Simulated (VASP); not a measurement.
Runs of VASP 6.6.1 on Ta3BeH. All rows change the cell; the cell of one of them follows. It takes space group Pm-3m (No. 221, cubic). Conventional cell: a = 4.370 Å, b = 4.370 Å, c = 4.370 Å, α = 90.00°, β = 90.00°, γ = 90.00°. Ta (site symmetry 4/mmm) has 2 Be at 2.18 Å as nearest neighbours. Around Be (site symmetry m-3m) lie 6 Ta at 2.18 Å. H (site symmetry m-3m) is surrounded by 12 Ta at 3.09 Å. The cell was built by a generator and needn't be a form met in nature.

```csv
task,cell,k mesh,cutoff (eV),mesh quality,gap on the mesh (eV),pressure (GPa),relaxed volume (Å³/atom)
single point,"species swapped into the BaTiO3 type (Pm-3m, No. 221)",4 × 4 × 4,520,not flagged,none,0.4,-
single point,"species swapped into the BaTiO3 type (Pm-3m, No. 221)",8 × 8 × 8,520,not flagged,none,0.0,-
single point,"species swapped into the BaTiO3 type (Pm-3m, No. 221)",4 × 4 × 4,520,coarse,none,121.5,-
relaxation of cell and atoms,"relaxed from: species swapped into the BaTiO3 type (Pm-3m, No. 221)",4 × 4 × 4,600,coarse,none,0.1,(a)
relaxation of cell and atoms,"relaxed from: species swapped into the BaTiO3 type (Pm-3m, No. 221)",8 × 8 × 8,600,not flagged,none,0.0,16.73
```

Alike in all rows: level PBE; potentials or basis VASP PAW PBE potentials, release 64 (Ta_pv, Be, H); no spin polarisation; smearing gaussian 0.1 eV.

Estimate the missing entries.

(a) 16.71.

Caveats: some runs use coarse meshes; the pressure on the cell as given is tens of GPa (some runs); the volume moved by over 15 % at a fixed basis, so the end points are rough (some runs).

A k mesh can miss the band edges, and the runs leave out spin-orbit coupling on Ta.

A gap of «none» marks a metal or a gap under the smearing width.

Wall-clock times with 5 atoms in the input: PBE single point (3 runs), 23 s to 2.1 min each; PBE cell relaxation (2 runs), 3.7 to 3.9 min each. They ran on one MPI rank of AMD EPYC 7R43 (Zen 3). Launch command: `mpirun -np 1 vasp_std > vasp.out`. Each time covers all that its run computed. The hosts were shared with other jobs, which can slow a run.
